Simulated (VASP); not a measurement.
Level of theory: PBE0 hybrid, VASP's PBE PAW potentials (set 64) (plane waves; VASP).

A VASP calculation is set up with these files.

### INCAR
```
SYSTEM = InP
PREC = Accurate
ENCUT = 300
EDIFF = 1E-6
NELM = 100
ALGO = Normal
LREAL = .FALSE.
LASPH = .TRUE.
ISMEAR = 0
SIGMA = 0.02
GGA = PE
AEXX = 0.25
HFRCUT = -1
LHFCALC = .TRUE.
PRECFOCK = Fast
ISYM = 3
LMAXMIX = 4
LWAVE = .FALSE.
LCHARG = .FALSE.
ISIF = 2
```

### POSCAR
```
InP
1
    0.0000000000     2.9115330000     2.9115330000
    2.9115330000     0.0000000000     2.9115330000
    2.9115330000     2.9115330000     0.0000000000
In P
1 1
Direct
  0.0000000000   0.0000000000   0.0000000000
  0.2500000000   0.2500000000   0.2500000000
```

**KPOINTS**
```
Automatic mesh
0
gamma
7 7 7
0 0 0
```

POTCAR, in this order: In_d P (PBE.64 set). Program: vasp_std.

The resulting files:

**OSZICAR**
```
       N       E                     dE             d eps       ncg     rms          rms(c)
DAV:   1    -0.108627705454E+04   -0.10863E+04   -0.66203E+03   520   0.110E+03
DAV:   2    -0.118153977597E+04   -0.95263E+02   -0.93257E+02   550   0.280E+02
DAV:   3    -0.118765389734E+04   -0.61141E+01   -0.60881E+01   700   0.785E+01
DAV:   4    -0.118778854087E+04   -0.13464E+00   -0.13460E+00   577   0.130E+01
DAV:   5    -0.113273999838E+02    0.11765E+04   -0.75625E+00   625   0.586E+01    0.789E+00
DAV:   6    -0.108799218892E+02    0.44748E+00   -0.87449E-01   626   0.100E+01    0.684E+00
DAV:   7    -0.108626482647E+02    0.17274E-01   -0.38852E-01   659   0.506E+00    0.523E+00
DAV:   8    -0.108716718276E+02   -0.90236E-02   -0.44312E-02   633   0.134E+00    0.325E+00
DAV:   9    -0.108677008594E+02    0.39710E-02   -0.24183E-03   738   0.480E-01    0.187E+00
DAV:  10    -0.108662118519E+02    0.14890E-02   -0.17229E-03   583   0.273E-01    0.106E+00
DAV:  11    -0.108660261280E+02    0.18572E-03   -0.65679E-04   605   0.162E-01    0.620E-01
DAV:  12    -0.108660198073E+02    0.63207E-05   -0.13660E-04   630   0.119E-01    0.377E-01
DAV:  13    -0.108660373070E+02   -0.17500E-04   -0.45703E-05   615   0.727E-02    0.233E-01
DAV:  14    -0.108660570810E+02   -0.19774E-04   -0.20459E-05   620   0.391E-02    0.144E-01
DAV:  15    -0.108660710851E+02   -0.14004E-04   -0.80337E-06   605   0.201E-02    0.887E-02
DAV:  16    -0.108660793344E+02   -0.82493E-05   -0.33094E-06   610   0.119E-02    0.549E-02
DAV:  17    -0.108660838681E+02   -0.45338E-05   -0.14850E-06   591   0.794E-03    0.342E-02
DAV:  18    -0.108660862893E+02   -0.24212E-05   -0.67543E-07   450   0.541E-03    0.212E-02
DAV:  19    -0.108660875579E+02   -0.12686E-05   -0.35951E-07   395   0.427E-03    0.133E-02
DAV:  20    -0.108660882225E+02   -0.66465E-06   -0.16970E-07   315   0.308E-03
   1 F= -.10866088E+02 E0= -.10866088E+02  d E =-.308639E-30
```

File OUTCAR:
```
------------------------ aborting loop because EDIFF is reached ----------------------------------------
  FORCE on cell =-STRESS in cart. coord.  units (eV):
  Direction    XX          YY          ZZ          XY          YZ          ZX
  --------------------------------------------------------------------------------------
  Total        0.7393093      0.7393093      0.7393093      0.0000000      0.0000000     -0.0000000
  in kB       23.9961509     23.9961509     23.9961509      0.0000000      0.0000000     -0.0000000
  external PRESSURE =      23.9961509 kB  Pullay stress =       0.0000000 kB
  volume of cell :       49.36
      direct lattice vectors                 reciprocal lattice vectors
     0.000000000  2.911533000  2.911533000    -0.171730837  0.171730837  0.171730837
     2.911533000  0.000000000  2.911533000     0.171730837 -0.171730837  0.171730837
     2.911533000  2.911533000  0.000000000     0.171730837  0.171730837 -0.171730837
  FREE ENERGIE OF THE ION-ELECTRON SYSTEM (eV)
  ---------------------------------------------------
  free  energy   TOTEN  =       -10.8660882225 eV

  energy  without entropy=      -10.8660882225  energy(sigma->0) =      -10.86608822

  exchange ACFDT corr.  =         0.00000000  see jH, gK, PRB 81, 115126
```
(Selected blocks of OUTCAR.)

At this cut-off the stress carries a Pulay error, which pulls relaxed volumes low.

The structure is zinc-blende InP from a computed database's entry with its cell rescaled, so the pressure isn't that of an equilibrium cell; how the phase stands against other phases isn't given here. The cell was not relaxed at this level.
